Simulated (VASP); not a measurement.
All values below come from PBE GGA, VASP's PBE PAW potentials (set 64) (plane waves; VASP).

VASP ran on this input.

KPOINTS:
```
Automatic mesh
0
gamma
 3 3 3
```

INCAR:
```
SYSTEM = Al3Sc
LASPH = .True.
SIGMA = 0.1
ENCUT = 300
LMAXMIX = 4   # l cut-off of mixed one-centre charges
ALGO = Normal
EDIFF = 1E-6   # SCF stop (eV)
ISIF = 2   # forces and stress, cell fixed
LREAL = .False.   # projection in real space or not
PREC = Accurate
GGA = PE   # PBE
LWAVE = .False.
NELM = 100
LCHARG = .False.
ISMEAR = 0   # Gaussian
```

**POSCAR**
```
Al3Sc
1
    4.1000000000     0.0000000000     0.0000000000
    0.0000000000     4.1000000000     0.0000000000
    0.0000000000     0.0000000000     4.1000000000
Sc Al
1 3
Direct
  0.0072530000  -0.0061470000  -0.0066380000
  0.0038780000   0.4862700000   0.5089330000
  0.4898000000   0.0146970000   0.4855380000
  0.4990690000   0.5051800000   0.0121670000
```

POTCAR, in this order: Sc_sv Al (PBE.64 set). Program: vasp_std.

The resulting files:

File OSZICAR:
```
       N       E                     dE             d eps       ncg     rms          rms(c)
DAV:   1     0.747931289989E+02    0.74793E+02   -0.63289E+03   408   0.845E+02
DAV:   2    -0.157723410804E+02   -0.90565E+02   -0.88517E+02   434   0.305E+02
DAV:   3    -0.198811771466E+02   -0.41088E+01   -0.40240E+01   566   0.497E+01
DAV:   4    -0.200035288035E+02   -0.12235E+00   -0.11797E+00   508   0.931E+00
DAV:   5    -0.200069302477E+02   -0.34014E-02   -0.33985E-02   576   0.149E+00    0.879E+00
DAV:   6    -0.191126082534E+02    0.89432E+00   -0.47613E+00   666   0.245E+01    0.316E+00
DAV:   7    -0.190704258223E+02    0.42182E-01   -0.67480E-02   470   0.246E+00    0.183E+00
DAV:   8    -0.190497261151E+02    0.20700E-01   -0.32279E-02   570   0.146E+00    0.231E-01
DAV:   9    -0.190495753033E+02    0.15081E-03   -0.23169E-03   500   0.359E-01    0.967E-02
DAV:  10    -0.190495437242E+02    0.31579E-04   -0.12551E-04   630   0.124E-01    0.613E-02
DAV:  11    -0.190495357069E+02    0.80173E-05   -0.25104E-05   476   0.415E-02    0.158E-02
DAV:  12    -0.190495342460E+02    0.14609E-05   -0.51587E-06   526   0.250E-02    0.391E-03
DAV:  13    -0.190495341754E+02    0.70643E-07   -0.32539E-07   196   0.566E-03
   1 F= -.19049534E+02 E0= -.19041703E+02  d E =-.156633E-01
```

**OUTCAR**
```
------------------------ aborting loop because EDIFF is reached ----------------------------------------
  FORCE on cell =-STRESS in cart. coord.  units (eV):
  Direction    XX          YY          ZZ          XY          YZ          ZX
  --------------------------------------------------------------------------------------
  Total        0.2173220      0.3519528      0.2273226     -0.0995885     -0.1147551      0.0198374
  in kB        5.0519929      8.1816969      5.2844717     -2.3150908     -2.6676636      0.4611520
  external PRESSURE =       6.1727205 kB  Pullay stress =       0.0000000 kB
  volume of cell :       68.92
      direct lattice vectors                 reciprocal lattice vectors
     4.100000000  0.000000000  0.000000000     0.243902439  0.000000000  0.000000000
     0.000000000  4.100000000  0.000000000     0.000000000  0.243902439  0.000000000
     0.000000000  0.000000000  4.100000000     0.000000000  0.000000000  0.243902439
 POSITION                                       TOTAL-FORCE (eV/Angst)
 -----------------------------------------------------------------------------------
      0.02974      4.07480      4.07278        -0.482660      0.126131      0.194808
      0.01590      1.99371      2.08663        -0.154981      0.377742     -0.258060
      2.00818      0.06026      1.99071         0.445282     -0.380871      0.363473
      2.04618      2.07124      0.04988         0.192360     -0.123003     -0.300220
 -----------------------------------------------------------------------------------
    total drift:                                0.000167     -0.000191     -0.000166
  FREE ENERGIE OF THE ION-ELECTRON SYSTEM (eV)
  ---------------------------------------------------
  free  energy   TOTEN  =       -19.0495341754 eV

  energy  without entropy=      -19.0338708440  energy(sigma->0) =      -19.04170251
```
(Selected blocks of OUTCAR.)

**OUTCAR**
```
 val. band max:        7.0218425786   @ k =   0.0000  -0.3333   0.3333

 cond. band min:       7.4673385076   @ k =   0.0000   0.0000   0.3333


 Fermi energy:         7.0818884239

 k-point     1 :       0.0000    0.0000    0.0000
  band No.  band energies     occupation
      1     -41.7417      2.00000
      2     -20.4621      2.00000
      3     -20.4613      2.00000
      4     -20.4596      2.00000
      5      -2.7892      2.00000
      6       4.5567      2.00000
      7       4.5711      2.00000
      8       5.3893      2.00000
      9       5.3974      2.00000
     10       5.4158      2.00000
     11       8.4555      0.00000
     12       8.5029      0.00000
     13       8.5139      0.00000
     14       8.5238      0.00000

 k-point     2 :       0.3333    0.0000    0.0000
  band No.  band energies     occupation
      1     -41.7408      2.00000
      2     -20.4849      2.00000
      3     -20.4599      2.00000
      4     -20.4592      2.00000
      5      -1.8020      2.00000
      6       1.1674      2.00000
      7       5.2920      2.00000
      8       5.4760      2.00000
      9       5.4944      2.00000
     10       7.4774      0.00000
     11       8.2008      0.00000
     12       8.2151      0.00000
     13       8.7577      0.00000
     14       8.8269      0.00000

 k-point     3 :       0.0000    0.3333    0.0000
  band No.  band energies     occupation
      1     -41.7408      2.00000
      2     -20.4850      2.00000
      3     -20.4604      2.00000
      4     -20.4585      2.00000
      5      -1.8031      2.00000
      6       1.1737      2.00000
      7       5.2875      2.00000
      8       5.4654      2.00000
      9       5.4925      2.00000
     10       7.4816      0.00000
     11       8.1878      0.00000
     12       8.2295      0.00000
     13       8.7826      0.00000
     14       8.8215      0.00000

 k-point     4 :       0.0000    0.0000    0.3333
  band No.  band energies     occupation
...
```

At this cut-off the stress carries a Pulay error, which pulls relaxed volumes low.

The structure is a typed Al3Sc crystal. The cell was not relaxed at this level, atoms are displaced from their ideal sites. The k-mesh is coarse (spacing up to 0.51 per Å, 2π included), so the numbers may not be converged in it. Al3Sc is a metal: the space between the printed valence band maximum and conduction band minimum comes from the few k-points and is no band gap. The run is one of a series of settings (KPOINTS 3×3×3 Γ-centred mesh against the base run), some of them coarse on purpose.
